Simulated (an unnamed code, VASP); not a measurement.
# Cross-check of Te2Mo (MoTe2) between VASP and the unnamed code, part 2 of 2

Wanted: the spread between two codes on one cell, functional and k mesh. The cell is generated by rule, not measured, and may not be a known phase. The structure shown is the start of the unnamed-code relaxation below; VASP solves that cell, so the two are compared at the walk's first step.

VASP 6.6.1 and the unnamed code.

So far: The structure; the unnamed code: relaxation, r2SCAN with D3(BJ); VASP: single point, r2SCAN with D3(BJ), start cell.

### Step 3. VASP: single point, r2SCAN with D3(BJ), start cell (continued)

Level of this step: r2SCAN with D3(BJ), no spin polarisation; plane waves and PAW (Te, Mo_sv); invented cell (VASP).

Numbers of over 12 decimals in the logs are rounded to 6 here.

From OUTCAR (step 3):

```text
ion  position               nearest neighbor table
   1  0.333  0.667  0.000-   7 2.72   7 2.72   7 2.72   2 3.62
   2  0.333  0.667  0.173-   7 2.72   7 2.72   7 2.72   1 3.62
   3  0.000  0.000  0.333-   8 2.72   8 2.72   8 2.72   4 3.62
   4  0.000  0.000  0.507-   8 2.72   8 2.72   8 2.72   3 3.62
   5  0.667  0.333  0.667-   9 2.72   9 2.72   9 2.72   6 3.62
   6  0.667  0.333  0.840-   9 2.72   9 2.72   9 2.72   5 3.62
   7  0.000  0.000  0.087-   1 2.72   2 2.72   1 2.72   2 2.72   1 2.72   2 2.72
   8  0.667  0.333  0.420-   3 2.72   4 2.72   3 2.72   4 2.72   3 2.72   4 2.72
   9  0.333  0.667  0.753-   5 2.72   6 2.72   5 2.72   6 2.72   5 2.72   6 2.72

  LATTYP: Found a hexagonal cell.
 ALAT       =     3.5200000000
 C/A-ratio  =     5.9375000000

 Subroutine GETGRP returns: Found  6 space group operations
 (whereof  6 operations were pure point group operations)

The static configuration has the point symmetry C_3v.

 Found     20 irreducible k-points:

   k-points           NKPTS =     20   k-points in BZ     NKDIM =     20   number of bands    NBANDS=     48

   dimension x,y,z NGX =    24 NGY =   24 NGZ =  144
   dimension x,y,z NGXF=    48 NGYF=   48 NGZF=  288

   ENCUT  =  440.0 eV  32.34 Ry    5.69 a.u.   6.02  6.02 35.75*2*pi/ulx,y,z

   NELECT =      78.0000    total number of electrons

 k-points in reciprocal lattice and weights: Automatic mesh
   0.00000000  0.00000000  0.00000000       0.008
   0.12500000 -0.00000000  0.00000000       0.047
   0.25000000 -0.00000000  0.00000000       0.047
   0.37500000  0.00000000  0.00000000       0.047
   0.50000000 -0.00000000  0.00000000       0.023
   0.12500000  0.12500000  0.00000000       0.047
   0.25000000  0.12500000  0.00000000       0.094
   0.37500000  0.12500000  0.00000000       0.094
   0.25000000  0.25000000  0.00000000       0.047
[...]
0.25000000  0.25000000  0.50000000       0.047
   0.37500000  0.25000000  0.50000000       0.047

 average (electrostatic) potential at core
       1 -91.0861       2 -91.0884       3 -91.0862       4 -91.0885       5 -91.0863
       6 -91.0884       7 -78.6590       8 -78.6591       9 -78.6591

 E-fermi :   8.5925

 k-point     1 :       0.0000    0.0000    0.0000
  band No.  band energies     occupation
    ...
     35       6.9960      2.00000
     36       7.0085      2.00000
     37       7.7190      2.00000
     38       8.0837      2.00000
     39       8.0838      2.00000
     40      11.0638      0.00000
     41      11.0638      0.00000
     42      11.1829      0.00000
     43      11.1829      0.00000
     44      11.1829      0.00000
    ...

 k-point     2 :       0.1250   -0.0000    0.0000
  band No.  band energies     occupation
    ...
     35       6.9225      2.00000
     36       7.0534      2.00000
     37       7.8870      2.00000
     38       7.8930      2.00000
     39       7.9279      2.00000
     40      10.4446      0.00000
     41      10.4839      0.00000
     42      10.4965      0.00000
     43      10.6347      0.00000
     44      10.6438      0.00000
    ...

 k-point     3 :       0.2500   -0.0000    0.0000
  band No.  band energies     occupation
    ...
     35       6.8625      2.00000
     36       6.9459      2.00000
     37       7.2087      2.00000
     38       7.2307      2.00000
     39       7.2439      2.00000
     40       9.3751      0.00000
     41       9.7250      0.00000
     42       9.8529      0.00000
     43      10.0364      0.00000
     44      10.2520      0.00000
    ...

 Edisp (eV)   -2.27077

  Total       0.98370     0.98370    -0.80090     0.00000     0.00000     0.00000
  in kB       7.02765     7.02764    -5.72172     0.00000     0.00000     0.00000
  external pressure =        2.78 kB  Pullay stress =        0.00 kB

  energy-cutoff  :      440.00
  volume of cell :      224.27
      direct lattice vectors                 reciprocal lattice vectors
     3.520000000  0.000000000  0.000000000     0.284090909  0.164019986  0.000000000
    -1.760000000  3.048409000  0.000000000     0.000000000  0.328039971  0.000000000
     0.000000000  0.000000000 20.900000000     0.000000000  0.000000000  0.047846890

 POSITION                                       TOTAL-FORCE (eV/Angst)
 -----------------------------------------------------------------------------------
      0.00000      2.03227      0.00000         0.000000     -0.000000      0.223851
      0.00000      2.03227      3.62000         0.000000     -0.000000     -0.186380
      0.00000      0.00000      6.96667         0.000000     -0.000000      0.223851
      0.00000      0.00000     10.58667         0.000000     -0.000000     -0.186380
      1.76000      1.01614     13.93333         0.000000     -0.000000      0.223851
      1.76000      1.01614     17.55333         0.000000     -0.000000     -0.186380
      0.00000      0.00000      1.81000        -0.000000      0.000000     -0.037471
      1.76000      1.01614      8.77667        -0.000000      0.000000     -0.037471
      0.00000      2.03227     15.74333        -0.000000      0.000000     -0.037471
 -----------------------------------------------------------------------------------
    total drift:                                0.000001     -0.000024     -0.001260

  FREE ENERGIE OF THE ION-ELECTRON SYSTEM (eV)
  ---------------------------------------------------
  free  energy   TOTEN  =      -235.5866161405 eV

  energy  without entropy=     -235.5866161405  energy(sigma->0) =     -235.58661614

 total charge
# of ion       s       p       d       tot
------------------------------------------
    1        1.394   2.019   0.065   3.478
    2        1.394   2.018   0.065   3.478
    3        1.394   2.019   0.065   3.478
    4        1.394   2.018   0.065   3.478
    5        1.394   2.019   0.065   3.478
    6        1.394   2.018   0.065   3.478
    7        2.247   6.149   3.952  12.347
    8        2.247   6.149   3.952  12.347
    9        2.247   6.149   3.952  12.347
--------------------------------------------------
tot         15.104  30.557  12.248  57.909

[... 3 further parts left out ...]
```

This run has no spin polarisation, so a moment on Mo, if there is one, isn't seen.

### Step 4. Side by side

Known differences besides the potentials themselves: VASP keeps PBE cores, the unnamed code makes them for the functional; fixed occupations in the unnamed code, narrow Gaussian smearing in VASP; the data sets hold 138 valence electrons in the unnamed code (on its default PAW (the set named soft_2) files) and 78 in VASP; the cutoff is 500 eV in the unnamed code and 440 eV in VASP. Total energies have different zeros and are not compared.

Forces (eV/Å; atoms numbered as in POSCAR):

```csv
atom,"unnamed code x, y, z","VASP x, y, z"
Te1,"0.000, 0.000, 0.249","0.000, 0.000, 0.224"
Te2,"0.000, 0.000, -0.212","0.000, 0.000, -0.186"
Te3,"0.000, 0.000, 0.249","0.000, 0.000, 0.224"
Te4,"0.000, 0.000, -0.212","0.000, 0.000, -0.186"
Te5,"0.000, 0.000, 0.249","0.000, 0.000, 0.224"
Te6,"0.000, 0.000, -0.212","0.000, 0.000, -0.186"
Mo7,"0.000, 0.000, -0.037","0.000, 0.000, -0.037"
Mo8,"0.000, 0.000, -0.037","0.000, 0.000, -0.037"
Mo9,"0.000, 0.000, -0.037","0.000, 0.000, -0.037"
```

The forces differ by 12 meV/Å r.m.s., which is 12.2 % of the r.m.s. force of 0.098 eV/Å (both taken over all components). VASP's last cycles still show a density residual of 3e-03, so its state may not be settled.

### Step 5. What came out

```yaml
r_m_s_force_difference_single_point_r2scan_with_d3_bj_start_cell: 12 meV/Å
```

**Reading.** The r.m.s. force difference is 12 meV/Å (single point, r2SCAN with D3(BJ), start cell), at about the 12 meV/Å picked in this series as the mark of a large difference. The data sets hold unlike numbers of valence electrons (138 in the unnamed code and 78 in VASP), so part of the differences may come from the potentials. Such differences can come from data sets, numerical settings and the points named under the comparisons, not from the functional's error against experiment.

Run times and hardware (r2SCAN+D3(BJ), Te2Mo, 9 atoms, k-mesh 8×8×2), on shared hosts:

| program | run | cutoff | hardware | wall time |
| --- | --- | --- | --- | --- |
| VASP | SCF | 440 eV | 2 MPI ranks of Intel Xeon Platinum 8488C (Sapphire Rapids) | not given |
| unnamed code | cell relaxation | 500 eV | 4 threads of Arm Neoverse V1 | 61 s |

[Lines on the potential files, build, host, timing and source positions are cut from VASP's logs without a mark.]

[Logs are printed without paths, hosts, clocks, repeated set-up lines and the standing remarks that a program may print on its own settings, such as how far it seeks lower states.]

[Hosts, paths, dates, database ids (printed as entryN), source tags and the programs' standing remarks are cut or masked in the printed files.]

[VASP runs that did not converge can be left out without a line of their own.]
